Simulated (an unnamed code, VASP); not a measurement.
# Cross-check of TiO2 between VASP and the unnamed code, part 2 of 3

Aim: how closely do two programs agree when they are given the same cell, functional and k mesh? The cell is taken from a series of runs on this material, whose earlier steps may have relaxed, scaled, displaced or heated it; both programs get it as it stands.

VASP 6.6.1 and the unnamed code.

So far: Starting point; the unnamed code: zone-centre phonons, PBE, pair 1.

### Step 3. VASP: zone-centre phonons, PBE, pair 1

Level of this step: PBE, no spin polarisation; plane waves and PAW (Ti_sv, O) (VASP).

The same cell, functional and mesh now go to VASP, with its own data sets.

Lines of VASP's logs that name or quote its potential files are left out.

The input, INCAR:

```
SYSTEM = TiO2
PREC = Accurate
ENCUT = 600
EDIFF = 1E-08
NELM = 120
ISMEAR = 0
SIGMA = 0.01
LREAL = .FALSE.
ALGO = Normal
GGA = PE
NBANDS = 18
LASPH = .TRUE.
LORBIT = 11
LWAVE = .FALSE.
LCHARG = .FALSE.
ISIF = 2
IBRION = 8
GGA_COMPAT = .FALSE.
EFERMI = MIDGAP
NELMDL = -8
KPAR = 2
```

The input, POSCAR:

```
TiO2
1.0
    2.8816503617      0.0000000000      0.0000000000
   -1.4408251808      2.4207149455      0.0000000000
    0.0000000000      0.0000000000     28.7000000000
Ti O
1 2
Direct
    0.3327486664      0.6654973327      0.3484320557
    0.6669590002      0.3339180003      0.3878943931
    0.6669590002      0.3339180003      0.3089697182
```

The input, KPOINTS:

```
Automatic mesh
0
Gamma
12 12 1
0 0 0
```

Potentials, in the order of the species: Ti_sv and O (PBE family, release 64).

On the command line:

```
$ mpirun -np 2 vasp_std
```

Numbers of over 12 decimals in the logs are rounded to 6 here.

Output:

```text
[banner, memory and clock lines left out]
running    2 mpi-ranks, on    1 nodes
 distrk:  each k-point on    1 cores,    2 groups
 distr:  one band on    1 cores,    1 groups

 POSCAR found type information on POSCAR TiO
 POSCAR found :  2 types and       3 ions
 LDA part: xc-table for (Slater+PW92), standard interpolation
 POSCAR, INCAR and KPOINTS ok, starting setup
 FFT: planning ... GRIDC
 FFT: planning ... GRID_SOFT
 FFT: planning ... GRID
 WAVECAR not read
 entering main loop
       N       E                     dE             d eps       ncg     rms          rms(c)
DAV:   1     0.242161896208E+03    0.24216E+03   -0.12520E+04  1908   0.120E+03
DAV:   2     0.495853537211E+01   -0.23720E+03   -0.22947E+03  2106   0.307E+02
DAV:   3    -0.314642603553E+02   -0.36423E+02   -0.36252E+02  2334   0.124E+02
DAV:   4    -0.329843263718E+02   -0.15201E+01   -0.15180E+01  2214   0.244E+01
DAV:   5    -0.330579781950E+02   -0.73652E-01   -0.73616E-01  2192   0.417E+00
DAV:   6    -0.330596490599E+02   -0.16709E-02   -0.16708E-02  2176   0.609E-01
DAV:   7    -0.330596841300E+02   -0.35070E-04   -0.35070E-04  2246   0.843E-02
DAV:   8    -0.330596845083E+02   -0.37828E-06   -0.37830E-06  2184   0.943E-03    0.217E+01
DAV:   9    -0.272530666677E+02    0.58066E+01   -0.62449E+01  1962   0.809E+01    0.176E+01
DAV:  10    -0.263553956163E+02    0.89767E+00   -0.38672E+01  1878   0.575E+01    0.100E+01
DAV:  11    -0.250786215954E+02    0.12768E+01   -0.44435E+00  1830   0.250E+01    0.160E+00
DAV:  12    -0.250987379250E+02   -0.20116E-01   -0.23311E-01  1980   0.355E+00    0.122E+00
DAV:  13    -0.251167999698E+02   -0.18062E-01   -0.61108E-02  2006   0.239E+00    0.122E+00
DAV:  14    -0.251001719271E+02    0.16628E-01   -0.90771E-02  1710   0.316E+00    0.181E-01
[...]
DAV:  24    -0.251003530206E+02   -0.64777E-05   -0.31458E-07  2014   0.298E-03    0.195E-03
DAV:  25    -0.251003553621E+02   -0.23415E-05   -0.29959E-07  1936   0.589E-03    0.179E-04
DAV:  26    -0.251003574936E+02   -0.21316E-05   -0.41403E-08  1812   0.928E-04    0.227E-04
DAV:  27    -0.251003587466E+02   -0.12529E-05   -0.26201E-08  1618   0.582E-04    0.143E-04
DAV:  28    -0.251003588612E+02   -0.11459E-06   -0.12750E-09  1224   0.392E-04    0.669E-05
DAV:  29    -0.251003589433E+02   -0.82140E-07   -0.46522E-10  1022   0.192E-04    0.219E-05
DAV:  30    -0.251003589639E+02   -0.20608E-07   -0.90964E-11  1048   0.148E-04    0.466E-05
DAV:  31    -0.251003589702E+02   -0.62519E-08    0.65549E-11  1014   0.109E-04
   1 F= -.25100359E+02 E0= -.25100359E+02  d E =0.000000E+00
 Linear response reoptimize wavefunctions to high precision
DAV:   1    -0.251003589758E+02   -0.56339E-08    0.16863E-10  1080   0.447E-05
DAV:   2    -0.251003589758E+02   -0.16371E-10    0.18880E-10  1000   0.151E-05
 Linear response DOF=           6
 Linear response progress:
  Degree of freedom:   1/  6
       N       E                     dE             d eps       ncg     rms          rms(c)
RMM:   1    -0.687670768421E+00   -0.68767E+00    0.87170E+00  2759   0.124E+02
RMM:   2    -0.657985478549E+00    0.29685E-01   -0.14899E-01  4370   0.358E+00    0.291E-01
RMM:   3    -0.655402986622E+00    0.25825E-02   -0.24328E-02  5078   0.949E-01    0.159E-01
RMM:   4    -0.654668845239E+00    0.73414E-03   -0.13749E-02  5391   0.478E-01    0.268E-02
RMM:   5    -0.655622580292E+00   -0.95374E-03   -0.24965E-03  5820   0.185E-01    0.230E-02
RMM:   6    -0.656497943998E+00   -0.87536E-03   -0.28948E-04  5512   0.713E-02    0.862E-03
RMM:   7    -0.656796037596E+00   -0.29809E-03   -0.87687E-05  5713   0.367E-02    0.238E-03
RMM:   8    -0.656756896382E+00    0.39141E-04   -0.41878E-05  6009   0.175E-02    0.128E-03
RMM:   9    -0.656750263596E+00    0.66328E-05   -0.12435E-05  6079   0.909E-03    0.149E-03
RMM:  10    -0.656800478020E+00   -0.50214E-04   -0.14409E-05  5591   0.569E-03    0.294E-04
RMM:  11    -0.656810345345E+00   -0.98673E-05   -0.13447E-05  6261   0.322E-03    0.941E-05
RMM:  12    -0.656817576235E+00   -0.72309E-05   -0.90365E-06  6005   0.207E-03    0.847E-05
RMM:  13    -0.656813698402E+00    0.38778E-05   -0.78224E-06  5856   0.135E-03    0.644E-05
[...]
RMM:  15    -0.637684777697E+00   -0.51683E-06   -0.17735E-07  3640   0.431E-04    0.132E-05
RMM:  16    -0.637685985264E+00   -0.12076E-05   -0.89041E-08  3259   0.305E-04    0.316E-05
RMM:  17    -0.637685583990E+00    0.40127E-06   -0.89869E-08  3497   0.189E-04    0.146E-05
RMM:  18    -0.637685200269E+00    0.38372E-06   -0.32382E-08  3314   0.136E-04    0.496E-06
RMM:  19    -0.637685088996E+00    0.11127E-06   -0.50554E-08  3619   0.893E-05    0.327E-06
RMM:  20    -0.637685105191E+00   -0.16195E-07   -0.89368E-09  3501   0.615E-05    0.318E-06
RMM:  21    -0.637685148099E+00   -0.42908E-07    0.89952E-10  3398   0.453E-05    0.227E-06
RMM:  22    -0.637685068928E+00    0.79171E-07   -0.36048E-09  3229   0.359E-05    0.382E-06
RMM:  23    -0.637685117117E+00   -0.48189E-07   -0.35812E-10  3281   0.270E-05    0.194E-06
RMM:  24    -0.637685164715E+00   -0.47599E-07   -0.24498E-09  3314   0.208E-05    0.488E-07
RMM:  25    -0.637685157764E+00    0.69515E-08    0.22334E-09  3001   0.153E-05    0.604E-07
 first order change of Fermi-energy  -0.52991E+00
 force on displaced ion       1 direction 2 :  -0.000 -13.335  -0.000
[...]
first order change of Fermi-energy   0.23453E-04
 force on displaced ion       1 direction 3 :  -0.000  -0.000 -27.933
 Linear response progress:
  Degree of freedom:   4/  6
       N       E                     dE             d eps       ncg     rms          rms(c)
RMM:   1    -0.366511716378E+00   -0.36651E+00    0.15584E-01  6059   0.386E+00
RMM:   2    -0.353267663975E+00    0.13244E-01   -0.14361E-02  4976   0.977E-01    0.196E-01
RMM:   3    -0.355294273906E+00   -0.20266E-02   -0.35904E-03  5998   0.327E-01    0.105E-01
RMM:   4    -0.357310951158E+00   -0.20167E-02   -0.91736E-04  5808   0.196E-01    0.254E-02
RMM:   5    -0.357599633273E+00   -0.28868E-03   -0.38961E-04  6602   0.878E-02    0.634E-03
RMM:   6    -0.357594048083E+00    0.55852E-05   -0.73126E-05  6631   0.392E-02    0.436E-03
RMM:   7    -0.357577679911E+00    0.16368E-04   -0.18773E-05  6572   0.200E-02    0.293E-03
RMM:   8    -0.357572084954E+00    0.55950E-05   -0.71413E-06  6623   0.116E-02    0.104E-03
RMM:   9    -0.357580517982E+00   -0.84330E-05   -0.34615E-06  6599   0.628E-03    0.351E-04
RMM:  10    -0.357583353488E+00   -0.28355E-05    0.62110E-07  6756   0.349E-03    0.111E-04
RMM:  11    -0.357583587384E+00   -0.23390E-06   -0.69454E-07  6785   0.198E-03    0.584E-05
RMM:  12    -0.357583087440E+00    0.49994E-06   -0.13206E-07  6800   0.115E-03    0.339E-05
RMM:  13    -0.357583046269E+00    0.41170E-07   -0.17218E-07  6740   0.676E-04    0.288E-05
RMM:  14    -0.357583065814E+00   -0.19544E-07   -0.55060E-08  6784   0.400E-04    0.123E-05
RMM:  15    -0.357583004248E+00    0.61566E-07   -0.96308E-08  6853   0.236E-04    0.552E-06
RMM:  16    -0.357582950634E+00    0.53614E-07   -0.34213E-08  6756   0.142E-04    0.166E-06
RMM:  17    -0.357582933006E+00    0.17628E-07   -0.45770E-08  6833   0.826E-05    0.120E-06
RMM:  18    -0.357582948016E+00   -0.15010E-07   -0.12172E-08  6613   0.480E-05    0.125E-06
RMM:  19    -0.357582943448E+00    0.45683E-08   -0.23656E-09  6671   0.294E-05    0.366E-07
 first order change of Fermi-energy   0.14979E-04
 force on displaced ion       2 direction 1 :  -1.242   0.072  -0.004
 Linear response progress:
  Degree of freedom:   5/  6
       N       E                     dE             d eps       ncg     rms          rms(c)
RMM:   1    -0.366960392895E+00   -0.36696E+00    0.14040E-01  3518   0.389E+00
RMM:   2    -0.352608830293E+00    0.14352E-01   -0.14797E-02  2887   0.987E-01    0.199E-01
RMM:   3    -0.354631683447E+00   -0.20229E-02   -0.35707E-03  3437   0.327E-01    0.107E-01
RMM:   4    -0.356679505986E+00   -0.20478E-02   -0.10330E-03  3381   0.200E-01    0.302E-02
RMM:   5    -0.356902826266E+00   -0.22332E-03   -0.38719E-04  3724   0.984E-02    0.245E-02
RMM:   6    -0.356995733093E+00   -0.92907E-04   -0.95871E-05  3524   0.554E-02    0.570E-03
RMM:   7    -0.356966818382E+00    0.28915E-04   -0.41371E-05  3888   0.297E-02    0.320E-03
RMM:   8    -0.356969100916E+00   -0.22825E-05   -0.91591E-06  3776   0.148E-02    0.221E-03
RMM:   9    -0.356977716539E+00   -0.86156E-05   -0.28833E-06  3716   0.867E-03    0.683E-04
RMM:  10    -0.356972527424E+00    0.51891E-05   -0.17798E-06  3860   0.481E-03    0.301E-04
RMM:  11    -0.356971640187E+00    0.88724E-06   -0.14865E-06  3994   0.266E-03    0.144E-04
RMM:  12    -0.356971085674E+00    0.55451E-06   -0.54640E-07  3967   0.153E-03    0.595E-05
RMM:  13    -0.356970403289E+00    0.68238E-06   -0.37264E-07  3995   0.878E-04    0.204E-05
RMM:  14    -0.356970483964E+00   -0.80675E-07   -0.49802E-07  4003   0.506E-04    0.101E-05
RMM:  15    -0.356970417440E+00    0.66523E-07   -0.54984E-09  3968   0.297E-04    0.605E-06
RMM:  16    -0.356970420219E+00   -0.27782E-08   -0.10406E-07  3907   0.178E-04    0.603E-06
RMM:  17    -0.356970398861E+00    0.21357E-07    0.32477E-08  3681   0.116E-04    0.667E-06
RMM:  18    -0.356970389694E+00    0.91669E-08   -0.90419E-09  4036   0.683E-05    0.164E-06
 first order change of Fermi-energy   0.26624E+00
 force on displaced ion       2 direction 2 :  -0.000  -1.165  -0.591
 Linear response progress:
  Degree of freedom:   6/  6
       N       E                     dE             d eps       ncg     rms          rms(c)
RMM:   1    -0.428062954307E+00   -0.42806E+00    0.11436E-01  3383   0.392E+00
RMM:   2    -0.409307450594E+00    0.18756E-01   -0.15694E-02  2979   0.945E-01    0.301E-01
RMM:   3    -0.410270288357E+00   -0.96284E-03   -0.23883E-03  3091   0.311E-01    0.174E-01
RMM:   4    -0.411153468198E+00   -0.88318E-03   -0.16815E-03  2907   0.285E-01    0.150E-01
RMM:   5    -0.411525001429E+00   -0.37153E-03   -0.56110E-04  3018   0.168E-01    0.229E-02
RMM:   6    -0.411358860656E+00    0.16614E-03   -0.22172E-04  3540   0.788E-02    0.147E-02
RMM:   7    -0.411344340006E+00    0.14521E-04   -0.39742E-05  3761   0.331E-02    0.137E-02
RMM:   8    -0.411350022989E+00   -0.56830E-05   -0.81037E-06  3833   0.151E-02    0.158E-02
RMM:   9    -0.411293342156E+00    0.56681E-04   -0.28954E-06  3334   0.147E-02    0.800E-03
RMM:  10    -0.411252827206E+00    0.40515E-04   -0.36623E-06  3380   0.120E-02    0.211E-03
RMM:  11    -0.411242236767E+00    0.10590E-04   -0.41924E-06  3424   0.667E-03    0.232E-03
RMM:  12    -0.411234384552E+00    0.78522E-05    0.29418E-06  3557   0.284E-03    0.188E-03
RMM:  13    -0.411230729755E+00    0.36548E-05    0.12704E-06  3508   0.224E-03    0.101E-03
RMM:  14    -0.411224189412E+00    0.65403E-05    0.39618E-06  3447   0.225E-03    0.146E-04
RMM:  15    -0.411223035313E+00    0.11541E-05    0.36791E-07  3703   0.948E-04    0.225E-04
RMM:  16    -0.411222181361E+00    0.85395E-06    0.11468E-07  3623   0.506E-04    0.233E-04
RMM:  17    -0.411221980899E+00    0.20046E-06    0.21110E-07  3397   0.418E-04    0.772E-05
RMM:  18    -0.411221460222E+00    0.52068E-06    0.55340E-08  3540   0.294E-04    0.207E-05
RMM:  19    -0.411221392480E+00    0.67742E-07    0.53039E-08  3726   0.142E-04    0.265E-05
RMM:  20    -0.411221306489E+00    0.85991E-07    0.14149E-07  3657   0.891E-05    0.106E-05
RMM:  21    -0.411221277679E+00    0.28810E-07    0.32682E-08  3635   0.570E-05    0.615E-06
RMM:  22    -0.411221248075E+00    0.29604E-07    0.67479E-08  3419   0.486E-05    0.321E-06
RMM:  23    -0.411221238005E+00    0.10070E-07    0.19213E-08  3803   0.262E-05    0.281E-06
RMM:  24    -0.411221229837E+00    0.81680E-08   -0.36490E-08  3473   0.170E-05    0.766E-07
 first order change of Fermi-energy  -0.20398E+01
 force on displaced ion       2 direction 3 :  -0.000  -0.537 -22.308
 Linear response finished
```

OUTCAR, selected parts (step 3):

```text
ion  position               nearest neighbor table
   1  0.333  0.665  0.348-   2 1.98   3 1.98   2 2.00   2 2.00   3 2.00   3 2.00
   2  0.667  0.334  0.388-   1 1.98   1 2.00   1 2.00
   3  0.667  0.334  0.309-   1 1.98   1 2.00   1 2.00

  LATTYP: Found a base centered orthorhombic cell.
 ALAT       =     2.8816503617
 B/A-ratio  =     1.6800892833
 C/A-ratio  =     9.9595705230

 Subroutine GETGRP returns: Found  4 space group operations
 (whereof  2 operations were pure point group operations)

The static configuration has the point symmetry C_1h.
 The point group associated with its full space group is C_2v.

 Found     43 irreducible k-points:

   k-points           NKPTS =     43   k-points in BZ     NKDIM =     43   number of bands    NBANDS=     18

   dimension x,y,z NGX =    24 NGY =   24 NGZ =  240
   dimension x,y,z NGXF=    48 NGYF=   48 NGZF=  480

   ENCUT  =  600.0 eV  44.10 Ry    6.64 a.u.   5.76  5.63 57.32*2*pi/ulx,y,z

   NELECT =      24.0000    total number of electrons

 k-points in reciprocal lattice and weights: Automatic mesh
   0.00000000  0.00000000  0.00000000       0.007
   0.08333333 -0.00000000  0.00000000       0.028
   0.16666667  0.00000000  0.00000000       0.028
   0.25000000 -0.00000000  0.00000000       0.028
   0.33333333 -0.00000000  0.00000000       0.028
   0.41666667  0.00000000  0.00000000       0.028
   0.50000000 -0.00000000  0.00000000       0.014
   0.00000000  0.08333333  0.00000000       0.014
   0.08333333  0.08333333  0.00000000       0.028
[...]
0.16666667  0.41666667  0.00000000       0.014
   0.00000000  0.50000000  0.00000000       0.007

 average (electrostatic) potential at core
       1 -87.2318       2 -80.6247       3 -80.6247

  Total        1.2266330      2.5495077      0.0898906      0.0000000      0.0000000      0.0000000
  in kB        9.8165391     20.4032844      0.7193794      0.0000000      0.0000000      0.0000000
  external PRESSURE =      10.3130676 kB  Pullay stress =       0.0000000 kB

  energy-cutoff  :      600.00
  volume of cell :      200.20
      direct lattice vectors                 reciprocal lattice vectors
     2.881650362  0.000000000  0.000000000     0.347023363  0.206550549  0.000000000
    -1.440825181  2.420714945  0.000000000     0.000000000  0.413101097  0.000000000
     0.000000000  0.000000000 28.700000000     0.000000000  0.000000000  0.034843206

 POSITION                                       TOTAL-FORCE (eV/Angst)
 -----------------------------------------------------------------------------------
      0.00000      1.61098     10.00000        -0.000000     -0.011868      0.000000
      1.44083      0.80832     11.13257         0.000000      0.005934      0.075888
      1.44083      0.80832      8.86743         0.000000      0.005934     -0.075888
 -----------------------------------------------------------------------------------
    total drift:                               -0.000000      0.000033      0.000048

 Eigenvectors and eigenvalues of the dynamical matrix
 ----------------------------------------------------

   1 f  =   21.643132 THz   135.987806 2PiTHz  721.937160 cm-1    89.508760 meV
             X         Y         Z           dx          dy          dz
      0.000000  1.610979 10.000000     0.000000    0.021124   -0.000000
      1.440825  0.808320 11.132569    -0.000000   -0.018516   -0.706706
      1.440825  0.808320  8.867431    -0.000000   -0.018516    0.706706

   2 f  =   18.877589 THz   118.611390 2PiTHz  629.688592 cm-1    78.071400 meV
             X         Y         Z           dx          dy          dz
      0.000000  1.610979 10.000000    -0.000000   -0.000000    0.632587
      1.440825  0.808320 11.132569    -0.000000   -0.020241   -0.547273
      1.440825  0.808320  8.867431     0.000000    0.020241   -0.547273

   3 f  =   13.031364 THz    81.878473 2PiTHz  434.679505 cm-1    53.893366 meV
             X         Y         Z           dx          dy          dz
      0.000000  1.610979 10.000000    -0.000000   -0.632148    0.000000
      1.440825  0.808320 11.132569     0.000000    0.547384   -0.023789
      1.440825  0.808320  8.867431     0.000000    0.547384    0.023789

   4 f  =   12.904382 THz    81.080621 2PiTHz  430.443840 cm-1    53.368210 meV
             X         Y         Z           dx          dy          dz
      0.000000  1.610979 10.000000     0.633415   -0.000000   -0.000000
      1.440825  0.808320 11.132569    -0.547168    0.000000   -0.000000
      1.440825  0.808320  8.867431    -0.547168    0.000000    0.000000

   5 f  =    0.002608 THz     0.016387 2PiTHz    0.086994 cm-1     0.010786 meV
             X         Y         Z           dx          dy          dz
      0.000000  1.610979 10.000000     0.000000    0.000000    0.774285
      1.440825  0.808320 11.132569     0.000000    0.000285    0.447483
      1.440825  0.808320  8.867431     0.000000   -0.000285    0.447483

   6 f/i=    0.008085 THz     0.050803 2PiTHz    0.269703 cm-1     0.033439 meV
             X         Y         Z           dx          dy          dz
      0.000000  1.610979 10.000000     0.773812   -0.000000   -0.000000
      1.440825  0.808320 11.132569     0.447892   -0.000000   -0.000000
      1.440825  0.808320  8.867431     0.447892   -0.000000   -0.000000

   7 f/i=    0.008572 THz     0.053859 2PiTHz    0.285931 cm-1     0.035451 meV
             X         Y         Z           dx          dy          dz
      0.000000  1.610979 10.000000    -0.000000   -0.774560    0.000000
      1.440825  0.808320 11.132569    -0.000000   -0.447245    0.000142
      1.440825  0.808320  8.867431    -0.000000   -0.447245   -0.000142

   8 f/i=    7.858412 THz    49.375858 2PiTHz  262.128405 cm-1    32.499765 meV
             X         Y         Z           dx          dy          dz
      0.000000  1.610979 10.000000    -0.000000   -0.000000   -0.000000
      1.440825  0.808320 11.132569     0.707107   -0.000000    0.000000
      1.440825  0.808320  8.867431    -0.707107    0.000000    0.000000

   9 f/i=    8.176229 THz    51.372760 2PiTHz  272.729633 cm-1    33.814150 meV
             X         Y         Z           dx          dy          dz
      0.000000  1.610979 10.000000    -0.000000   -0.000000    0.017803
      1.440825  0.808320 11.132569     0.000000    0.706817   -0.015852
      1.440825  0.808320  8.867431    -0.000000   -0.706817   -0.015852

 ELASTIC MODULI CONTR FROM IONIC RELAXATION (kBar)
 Direction    XX          YY          ZZ          XY          YZ          ZX
 --------------------------------------------------------------------------------
 XX         -25.3591    -19.9773   -122.1553     -0.0000     -0.0000     -0.0000
 YY         -19.9773    -36.9966   -124.0542     -0.0000     -0.0000     -0.0000
 ZZ        -122.1553   -124.0542   -624.8392     -0.0000     -0.0000     -0.0000
 XY          -0.0000     -0.0000     -0.0000     -0.3755     -0.0000     -0.0000
 YZ          -0.0000      0.0000     -0.0000     -0.0000     -0.3477     -0.0000
 ZX          -0.0000     -0.0000     -0.0000     -0.0000     -0.0000     -0.0000
 --------------------------------------------------------------------------------
```

This run has no spin polarisation, so a moment on Ti, if there is one, isn't seen.

### Step 4. Differences

Known differences besides the potentials themselves: fixed occupations in the unnamed code, narrow Gaussian smearing in VASP; the unnamed code cuts the interaction across the vacuum, VASP repeats the sheet without a dipole correction; the cutoff is 420 eV in the unnamed code and 600 eV in VASP. Total energies have different zeros and are not compared.

The two programs side by side:

```tsv
quantity	unnamed code	VASP	difference
optical mode 1 (imaginary, printed as negative) (cm⁻¹)	-276.4	-272.7	-3.7
optical mode 2 (imaginary, printed as negative) (cm⁻¹)	-264.7	-262.1	-2.6
optical mode 3 (cm⁻¹)	425.2	430.4	-1.22 %
optical mode 4 (cm⁻¹)	428.7	434.7	-1.37 %
optical mode 5 (cm⁻¹)	631.2	629.7	+0.24 %
optical mode 6 (cm⁻¹)	721.7	721.9	-0.04 %
```

Modes are paired by rising frequency, not by their patterns, so a pair may set unlike modes beside each other; they are those without the splitting of longitudinal modes. Where the cell holds vacuum, a pressure given here is an average over it and none of the material.

(Part 2 of 3 ends here.)

[Lines on the potential files, build, host, timing and source positions are cut from VASP's logs without a mark.]

[Logs are printed without paths, hosts, clocks, repeated set-up lines and the standing remarks that a program may print on its own settings, such as how far it seeks lower states.]

[Hosts, paths, dates, database ids (printed as entryN), source tags and the programs' standing remarks are cut or masked in the printed files.]

[VASP runs that did not converge can be left out without a line of their own.]
